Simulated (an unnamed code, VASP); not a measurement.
# GaAs: VASP beside the unnamed code, part 2 of 2

Aim: how closely do two programs agree when they are given the same cell, functional and k mesh? Of the first pair: The structure shown is the end of the unnamed-code relaxation below.

VASP 6.6.1 and the unnamed code.

So far. Step 3 (VASP: single point, PBEsol, relaxed cell, pair 1): The run ends at a pressure of -0.01 GPa, with forces up to 0.0066 eV/Å.

### Step 6. VASP: single point, PBEsol, start cell, pair 2

Level of this step: PBEsol; plane waves and PAW (Ga_d, As) (VASP).

The same cell, functional, mesh and smearing now go to VASP, with its own data sets.

Contents of INCAR:

```
SYSTEM = GaAs
PREC = Accurate
ENCUT = 400
EDIFF = 1E-06
NELM = 120
ISMEAR = 0
SIGMA = 0.02
LREAL = .FALSE.
ALGO = Normal
GGA = PS
NBANDS = 15
LORBIT = 11
LWAVE = .FALSE.
LCHARG = .FALSE.
ISIF = 2
LDIPOL = .TRUE.
IDIPOL = 3
DIPOL = 0.5 0.5 0.402
LVHAR = .TRUE.
LASPH = .TRUE.
GGA_COMPAT = .FALSE.
EFERMI = MIDGAP
NELMDL = -8
KPAR = 2
```

Contents of POSCAR:

```
GaAs
1.0
    4.0499980000      0.0000000000      0.0000000000
   -2.0249990000      3.5074010000      0.0000000000
    0.0000000000      0.0000000000     24.9000000000
Ga As
1 1
Direct
    0.3333334284      0.6666668567      0.4126506024
    0.6666667142      0.3333334284      0.3905622490
```

Contents of KPOINTS:

```
Automatic mesh
0
Gamma
9 9 1
0 0 0
```

The projector-augmented-wave data sets are Ga_d and As (PBE family, release 64).

Launch:

```console
> mpirun -np 2 vasp_std
```

Numbers of over 12 decimals in the logs are rounded to 6 here.

What it wrote:

```text
[banner, memory and clock lines left out]
running    2 mpi-ranks, on    1 nodes
[...]
[... a notice as in an earlier step ...]

 LDA part: xc-table for (Slater+PW92), standard interpolation
 POSCAR, INCAR and KPOINTS ok, starting setup
[...]
entering main loop
       N       E                     dE             d eps       ncg     rms          rms(c)
DAV:   1     0.701567652522E+02    0.70157E+02   -0.63209E+03   448   0.702E+02
DAV:   2    -0.157444988031E+01   -0.71731E+02   -0.70525E+02   451   0.164E+02
DAV:   3    -0.816435043422E+01   -0.65899E+01   -0.65589E+01   444   0.517E+01
DAV:   4    -0.844187640451E+01   -0.27753E+00   -0.27728E+00   529   0.119E+01
[...]
DAV:  22    -0.810258991685E+01   -0.71621E-05   -0.22800E-07   341   0.261E-03    0.248E-04
DAV:  23    -0.810259374681E+01   -0.38300E-05   -0.14989E-07   327   0.142E-03    0.929E-05
DAV:  24    -0.810259416875E+01   -0.42194E-06   -0.84981E-09   376   0.688E-04
   1 F= -.81025942E+01 E0= -.81025942E+01  d E =0.000000E+00
```

From OUTCAR (step 6):

```text
  Total       -0.9688542     -0.9688541     -0.0888890      0.0000000     -0.0000000      0.0000000
  in kB       -4.3886347     -4.3886343     -0.4026422      0.0000000     -0.0000000      0.0000000
  external PRESSURE =      -3.0599704 kB  Pullay stress =       0.0000000 kB

 POSITION                                       TOTAL-FORCE (eV/Angst)
 -----------------------------------------------------------------------------------
      0.00000      2.33827     10.27500        -0.000000     -0.000000     -0.048911
      2.02500      1.16913      9.72500         0.000000      0.000000      0.048911
 -----------------------------------------------------------------------------------
    total drift:                                0.000004     -0.000259      0.000844

  FREE ENERGIE OF THE ION-ELECTRON SYSTEM (eV)
  ---------------------------------------------------
  free  energy   TOTEN  =        -8.1025941688 eV

  energy  without entropy=       -8.1025941688  energy(sigma->0) =       -8.10259417

[... 1 part as in an earlier step ...]

[... 2 further parts left out ...]
[key lines of the parts left out:]
E-fermi :  -3.6857
```

The run ends at a pressure of -0.31 GPa, with forces up to 0.049 eV/Å.

### Step 7. Side by side

What differs besides the data sets and the points named for the pairs above, as far as they apply: the data sets hold 28 valence electrons in the unnamed code (on its PAW soft_1 files) and 18 in VASP; the unnamed code takes its cutoff from its data sets, VASP runs at 400 eV. Total energies have different zeros and are not compared.

Forces (eV/Å; atoms numbered as in POSCAR):

```csv
atom,"unnamed code x, y, z","VASP x, y, z"
Ga1,"0.000, 0.000, -0.055","0.000, 0.000, -0.049"
As2,"0.000, 0.000, 0.055","0.000, 0.000, 0.049"
```

The forces differ by 3.4 meV/Å r.m.s., which is 12.1 % of the r.m.s. force of 0.028 eV/Å (both taken over all components). Where the cell holds vacuum, a pressure given here is an average over it and none of the material.

### Step 8. The unnamed code: relaxation, PBEsol

This run makes the geometry at which the two programs are then compared.

The structure compared here is the end of the unnamed-code relaxation.

This is the run of step 5 again, met here at its other cell.

### Step 9. VASP: single point, PBEsol, relaxed cell, pair 3

The same cell, functional, mesh and smearing now go to VASP, with its own data sets.

INCAR is that of step 6.

Contents of POSCAR:

```
GaAs
1.0
    3.9909773908      0.0000000000      0.0000000000
   -1.9954886954      3.4562878063      0.0000000000
    0.0000000000      0.0000000000     24.9000000000
Ga As
1 1
Direct
    0.3333333333      0.6666666667      0.4128351893
    0.6666666667      0.3333333333      0.3903776621
```

KPOINTS is that of step 6.

Launch:

```console
> mpirun -np 2 vasp_std
```

What it wrote:

```text
[... set-up lines as in an earlier step ...]
 entering main loop
       N       E                     dE             d eps       ncg     rms          rms(c)
DAV:   1     0.693722005430E+02    0.69372E+02   -0.64058E+03   456   0.712E+02
DAV:   2    -0.176677928593E+01   -0.71139E+02   -0.69484E+02   437   0.163E+02
DAV:   3    -0.822375472308E+01   -0.64570E+01   -0.64262E+01   487   0.511E+01
DAV:   4    -0.847495089162E+01   -0.25120E+00   -0.25098E+00   456   0.111E+01
[...]
DAV:  22    -0.811541090516E+01   -0.70287E-05   -0.22922E-07   341   0.251E-03    0.344E-04
DAV:  23    -0.811541425073E+01   -0.33456E-05   -0.13517E-07   334   0.144E-03    0.914E-05
DAV:  24    -0.811541492337E+01   -0.67264E-06   -0.11338E-08   376   0.686E-04
   1 F= -.81154149E+01 E0= -.81154149E+01  d E =0.000000E+00
```

OUTCAR, selected parts (step 9):

```text
  Total       -0.0183943     -0.0183943     -0.0571602     -0.0000000      0.0000000     -0.0000000
  in kB       -0.0858035     -0.0858035     -0.2666341     -0.0000000      0.0000000     -0.0000000
  external PRESSURE =      -0.1460804 kB  Pullay stress =       0.0000000 kB

 POSITION                                       TOTAL-FORCE (eV/Angst)
 -----------------------------------------------------------------------------------
     -0.00000      2.30419     10.27960        -0.000000     -0.000000      0.006598
      1.99549      1.15210      9.72040         0.000000      0.000000     -0.006598
 -----------------------------------------------------------------------------------
    total drift:                                0.000002     -0.000002      0.000786

  FREE ENERGIE OF THE ION-ELECTRON SYSTEM (eV)
  ---------------------------------------------------
  free  energy   TOTEN  =        -8.1154149234 eV

  energy  without entropy=       -8.1154149234  energy(sigma->0) =       -8.11541492

[... 1 part as in an earlier step ...]

[... 2 further parts left out ...]
[key lines of the parts left out:]
E-fermi :  -3.4988
```

The run ends at a pressure of -0.01 GPa, with forces up to 0.0066 eV/Å.

### Step 10. Side by side

What differs besides the data sets and the points named for the pairs above, as far as they apply: the data sets hold 28 valence electrons in the unnamed code (on its PAW soft_1 files) and 18 in VASP. Total energies have different zeros and are not compared.

The two programs side by side:

```csv
quantity,unnamed code,VASP,difference
gap on the k mesh (eV),1.274,1.268,+0.006
```

The largest component of a force difference here is 7 meV/Å. A gap on the mesh is an upper bound, since the band edges may lie between its points. Where the cell holds vacuum, a pressure given here is an average over it and none of the material.

### Step 11. Results

```
difference in gap on the k mesh (single point, PBEsol, relaxed cell, pair 1) : 0.0061 eV
r.m.s. force difference (single point, PBEsol, start cell, pair 2)           : 3.4 meV/Å
difference in gap on the k mesh (single point, PBEsol, relaxed cell, pair 3) : 0.0062 eV
```

In words: The r.m.s. force difference is 3.4 meV/Å (single point, PBEsol, start cell, pair 2), within the 12 meV/Å picked in this series as the mark of a large difference. The data sets hold unlike numbers of valence electrons (28 in the unnamed code and 18 in VASP), so part of the differences may come from the potentials. How closely two codes agree says nothing of how well the functional describes the real material.

[Lines on the potential files, build, host, timing and source positions are cut from VASP's logs without a mark.]

[Logs are printed without paths, hosts, clocks, repeated set-up lines and the standing remarks that a program may print on its own settings, such as how far it seeks lower states.]

[Hosts, paths, dates, database ids (printed as entryN), source tags and the programs' standing remarks are cut or masked in the printed files.]

[VASP runs that did not converge can be left out without a line of their own.]
